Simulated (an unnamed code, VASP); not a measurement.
# Al5Ga9N14 (GaN/AlN (0001) stack, 9 and 5 bilayers, on GaN) in two plane-wave programs, part 2 of 2

One calculation is typed for both programs; each brings its own data sets. How far apart do they land? Of the first pair: The structure shown is the start of the unnamed-code relaxation below; VASP solves that cell, so the two are compared at the walk's first step.

VASP 6.6.1 and the unnamed code.

So far: The structure; the unnamed code: relaxation, PBE.

### Step 3. VASP: single point, PBE, start cell, pair 1

Level of this step: PBE; plane waves and PAW (Ga_d, N, Al) (VASP).

The same cell, functional, mesh and smearing now go to VASP, with its own data sets.

Lines of VASP's logs that name or quote its potential files are left out.

Contents of INCAR:

```
SYSTEM = Al5Ga9N14
PREC = Accurate
ENCUT = 520
EDIFF = 1E-06
NELM = 120
ISMEAR = -1
SIGMA = 0.025
LREAL = Auto
ALGO = Normal
GGA = PE
NBANDS = 496
LORBIT = 11
LWAVE = .FALSE.
LCHARG = .FALSE.
ISIF = 2
LASPH = .TRUE.
GGA_COMPAT = .FALSE.
EFERMI = MIDGAP
KPAR = 4
```

Contents of POSCAR:

```
Al5Ga9N14
1.0
    6.4400000000      0.0000000000      0.0000000000
   -3.2200000000      5.5772000000      0.0000000000
    0.0000000000      0.0000000000     36.0800000000
Ga N Al
36 56 20
Direct
    0.1672462461      0.3324428028      0.0187500000
    0.9970903073      0.9984042172      0.0904296009
    0.1666380022      0.3349530230      0.1622810421
    0.9973513301      0.0017212938      0.2351801552
    0.1699581103      0.3352578355      0.3082289357
    0.0009961442      0.9982966363      0.3808203991
    0.1689285079      0.3369253389      0.4534007761
    0.0007170331      0.0009682278      0.5261696231
    0.1657498164      0.3330524277      0.5992599778
    0.1704708779      0.8361902030      0.0174390244
    0.0019828991      0.4986552392      0.0903187361
    0.1649837972      0.8320483397      0.1631790466
    0.9967678309      0.5017033637      0.2357899113
    0.1647741771      0.8352936958      0.3082206208
    0.9929963298      0.4968622248      0.3810088692
    0.1708550418      0.8349709532      0.4532788248
    0.9961247334      0.4939575414      0.5253492239
    0.1646131833      0.8311518325      0.5990604213
    0.6644647652      0.3303270458      0.0179490022
    0.5012369606      0.0002689522      0.0903298226
    0.6680450329      0.3316180162      0.1629101996
    0.5005466500      0.9988883311      0.2350609756
    0.6689961469      0.3341103062      0.3077910200
    0.5029610809      0.0016675034      0.3810310421
    0.6671558259      0.3334110306      0.4538192905
    0.4958001533      0.9964139712      0.5258009978
    0.6660332752      0.3372839418      0.5984090909
    0.6695014095      0.8357419494      0.0182400222
    0.4977878245      0.4998924191      0.0907095344
    0.6661380619      0.8347916517      0.1632705100
[... 76 atom lines left out ...]
    0.4954512527      0.9993186545      0.9464994457
    0.5008816085      0.4954278132      0.6690493348
    0.6694442747      0.8362798537      0.7392488914
    0.4972127725      0.4984938679      0.8081513304
    0.6579654621      0.8312414832      0.8778907982
    0.5023235718      0.4993365847      0.9465604213
```

Contents of KPOINTS:

```
Automatic mesh
0
Gamma
3 3 1
0 0 0
```

PAW data sets: Ga_d, N and Al (PBE family, release 64).

Started as:

```
mpirun -np 16 vasp_std
```

Numbers of over 12 decimals in the logs are rounded to 6 here.

The program printed:

```text
[banner, memory and clock lines left out]
running   16 mpi-ranks, on    1 nodes
[...]
|                                                                             |
|           W    W    AA    RRRRR   N    N  II  N    N   GGGG   !!!           |
|           W    W   A  A   R    R  NN   N  II  NN   N  G    G  !!!           |
|           W    W  A    A  R    R  N N  N  II  N N  N  G       !!!           |
|           W WW W  AAAAAA  RRRRR   N  N N  II  N  N N  G  GGG   !            |
|           WW  WW  A    A  R   R   N   NN  II  N   NN  G    G                |
|           W    W  A    A  R    R  N    N  II  N    N   GGGG   !!!           |
|                                                                             |
|     For optimal performance we recommend to set                             |
|       NCORE = 2 up to number-of-cores-per-socket                            |
|     NCORE specifies how many cores store one orbital (NPAR=cpu/NCORE).      |
|     This setting can greatly improve the performance of VASP for DFT.       |
|     The default, NCORE=1 might be grossly inefficient on modern             |
|     multi-core architectures or massively parallel machines. Do your        |
|     Unfortunately you need to use the default for GW and RPA                |
|     calculations (for HF NCORE is supported but not extensively tested      |
|     yet).                                                                   |
|                                                                             |

 LDA part: xc-table for (Slater+PW92), standard interpolation
 POSCAR, INCAR and KPOINTS ok, starting setup
[...]
entering main loop
       N       E                     dE             d eps       ncg     rms          rms(c)
DAV:   1     0.142244843673E+05    0.14224E+05   -0.27979E+05  4960   0.263E+03
DAV:   2     0.312979490436E+04   -0.11095E+05   -0.10499E+05  4960   0.771E+02
DAV:   3    -0.324799000605E+03   -0.34546E+04   -0.31917E+04  6392   0.292E+02
DAV:   4    -0.812554779180E+03   -0.48776E+03   -0.47845E+03  6384   0.112E+02
[...]
DAV:  19    -0.733860635447E+03    0.14443E-05   -0.45238E-05  7760   0.597E-02    0.971E-03
DAV:  20    -0.733860634750E+03    0.69640E-06   -0.21132E-05  6080   0.170E-02    0.670E-03
DAV:  21    -0.733860634954E+03   -0.20367E-06   -0.58111E-06  5456   0.900E-03
   1 F= -.73386063E+03 E0= -.73386063E+03  d E =-.111944E-14
```

Parts of OUTCAR (step 3):

```text
  FREE ENERGIE OF THE ION-ELECTRON SYSTEM (eV)
  ---------------------------------------------------
  free  energy   TOTEN  =      -733.8606349540 eV

  energy  without entropy=     -733.8606349540  energy(sigma->0) =     -733.86063495
```

The run ends at a pressure of -3.19 GPa, with forces up to 1.2 eV/Å.

### Step 4. Side by side

Known differences besides the potentials themselves: the cutoff is 420 eV in the unnamed code and 520 eV in VASP (PREC = Accurate, projectors in real space). Total energies have different zeros and are not compared.

Forces on 10 of the 112 atoms, those with the largest forces and the largest differences (eV/Å; atoms numbered as in POSCAR):

```csv
atom,"unnamed code x, y, z","VASP x, y, z"
Ga15,"0.709, 0.399, -0.244","0.705, 0.395, -0.249"
Ga34,"0.814, -0.356, 0.029","0.815, -0.356, 0.029"
N45,"-0.134, 0.450, 0.683","-0.133, 0.451, 0.697"
N48,"-0.093, 0.269, -0.796","-0.092, 0.271, -0.798"
N64,"-0.003, 0.058, -0.266","-0.004, 0.057, -0.287"
N87,"-0.048, 0.121, 0.134","-0.049, 0.122, 0.152"
N92,"-0.409, 0.160, -0.273","-0.405, 0.155, -0.292"
Al95,"-0.296, -0.055, 1.137","-0.293, -0.056, 1.135"
Al100,"-0.560, -0.171, 0.653","-0.556, -0.172, 0.656"
Al111,"1.097, 0.111, -0.135","1.094, 0.110, -0.135"
```

The forces differ by 3.8 meV/Å r.m.s., which is 1.3 % of the r.m.s. force of 0.299 eV/Å (both taken over all components).

### Step 5. The unnamed code: relaxation, PBE

This run makes the geometry at which the two programs are then compared. The cell compared in this pair holds 1291.83 Å³, against 1295.89 Å³ for the pair before.

The structure compared here is the end of the unnamed-code relaxation.

This is the run of step 2 again, met here at its other cell.

### Step 6. VASP: single point, PBE, cell relaxed in part, pair 2

The same cell, functional, mesh and smearing now go to VASP, with its own data sets.

Changes to INCAR since step 3:

```diff
@@ -2,3 +2,3 @@
 PREC = Accurate
-ENCUT = 520
+ENCUT = 600
 EDIFF = 1E-06
```

Contents of POSCAR:

```
Al5Ga9N14
1.0
    6.4400000000      0.0000000000      0.0000000000
   -3.2200000000      5.5772000000      0.0000000000
    0.0000000000      0.0000000000     35.9670380000
Ga N Al
36 56 20
Direct
    0.1668600000      0.3334000000      0.0168800000
    0.0001800000      0.0000800000      0.0896700000
    0.1668300000      0.3334300000      0.1624900000
    0.0001500000      0.0001200000      0.2353100000
    0.1668200000      0.3334600000      0.3081300000
    0.0001400000      0.0001300000      0.3809500000
    0.1668200000      0.3334600000      0.4537700000
    0.0001500000      0.0001100000      0.5265900000
    0.1668400000      0.3334500000      0.5995000000
    0.1668600000      0.8334000000      0.0168800000
    0.0001800000      0.5000700000      0.0896700000
    0.1668300000      0.8334300000      0.1624900000
    0.0001500000      0.5001200000      0.2353100000
    0.1668200000      0.8334600000      0.3081300000
    0.0001500000      0.5001400000      0.3809500000
    0.1668100000      0.8334600000      0.4537700000
    0.0001500000      0.5001100000      0.5265900000
    0.1668300000      0.8334400000      0.5995000000
    0.6668700000      0.3334000000      0.0168900000
    0.5001800000      0.0000700000      0.0896700000
    0.6668300000      0.3334300000      0.1624900000
    0.5001500000      0.0001200000      0.2353100000
    0.6668200000      0.3334700000      0.3081300000
    0.5001500000      0.0001400000      0.3809500000
    0.6668100000      0.3334600000      0.4537700000
    0.5001500000      0.0001200000      0.5265900000
    0.6668300000      0.3334400000      0.5995000000
    0.6668700000      0.8334100000      0.0168800000
    0.5001800000      0.5000800000      0.0896700000
    0.6668200000      0.8334300000      0.1624900000
[... 76 atom lines left out ...]
    0.5002000000      0.0000800000      0.9457800000
    0.5001900000      0.5001200000      0.6703700000
    0.6668700000      0.8334400000      0.7392800000
    0.5002100000      0.5001000000      0.8081100000
    0.6668600000      0.8334100000      0.8769500000
    0.5002000000      0.5000800000      0.9457800000
```

KPOINTS is that of step 3.

Started as:

```
mpirun -np 16 vasp_std
```

The program printed:

```text
[banner, memory and clock lines left out]
running   16 mpi-ranks, on    1 nodes
[...]
[... a notice as in an earlier step ...]

 LDA part: xc-table for (Slater+PW92), standard interpolation
 POSCAR, INCAR and KPOINTS ok, starting setup
[...]
entering main loop
       N       E                     dE             d eps       ncg     rms          rms(c)
DAV:   1     0.154673298016E+05    0.15467E+05   -0.30078E+05  4960   0.288E+03
DAV:   2     0.343113594809E+04   -0.12036E+05   -0.11377E+05  4960   0.852E+02
DAV:   3    -0.259320432266E+03   -0.36905E+04   -0.34159E+04  6200   0.317E+02
DAV:   4    -0.802193934557E+03   -0.54287E+03   -0.53060E+03  6224   0.121E+02
[...]
DAV:  19    -0.734606902502E+03    0.48483E-05   -0.37280E-05  7624   0.265E-02    0.690E-03
DAV:  20    -0.734606903095E+03   -0.59234E-06   -0.15657E-05  6208   0.130E-02    0.295E-03
DAV:  21    -0.734606903298E+03   -0.20300E-06   -0.25755E-06  3776   0.702E-03
   1 F= -.73460690E+03 E0= -.73460690E+03  d E =-.139177E-14
```

Parts of OUTCAR (step 6):

```text
  FREE ENERGIE OF THE ION-ELECTRON SYSTEM (eV)
  ---------------------------------------------------
  free  energy   TOTEN  =      -734.6069032978 eV

  energy  without entropy=     -734.6069032978  energy(sigma->0) =     -734.60690330
```

The run ends at a pressure of -2.93 GPa, with forces up to 0.022 eV/Å.

### Step 7. Side by side

What differs besides the data sets and the points named for the pairs above, as far as they apply: the cutoff is 420 eV in the unnamed code and 600 eV in VASP (PREC = Accurate, projectors in real space). Total energies have different zeros and are not compared.

Compared:

```csv
quantity,unnamed code,VASP,difference
pressure (GPa),-2.76,-2.93,+0.17
gap on the k mesh (eV),1.686,1.684,+0.001
```

The largest component of a force difference here is 20 meV/Å. A gap on the mesh is an upper bound, since the band edges may lie between its points.

### Step 8. Summary of results

```json
{"r.m.s. force difference (single point, PBE, start cell, pair 1)": "1.3 % of the r.m.s. force", "difference in gap on the k mesh (single point, PBE, cell relaxed in part, pair 2)": "0.0013 eV"}
```

What this shows: The r.m.s. force difference is 1.3 % of the r.m.s. force (single point, PBE, start cell, pair 1), within the 3 % picked in this series as the mark of a large difference. Such differences can come from data sets, numerical settings and the points named under the comparisons, not from the functional's error against experiment.

[Lines on the potential files, build, host, timing and source positions are cut from VASP's logs without a mark.]

[Logs are printed without paths, hosts, clocks, repeated set-up lines and the standing remarks that a program may print on its own settings, such as how far it seeks lower states.]

[Hosts, paths, dates, database ids (printed as entryN), source tags and the programs' standing remarks are cut or masked in the printed files.]

[VASP runs that did not converge can be left out without a line of their own.]
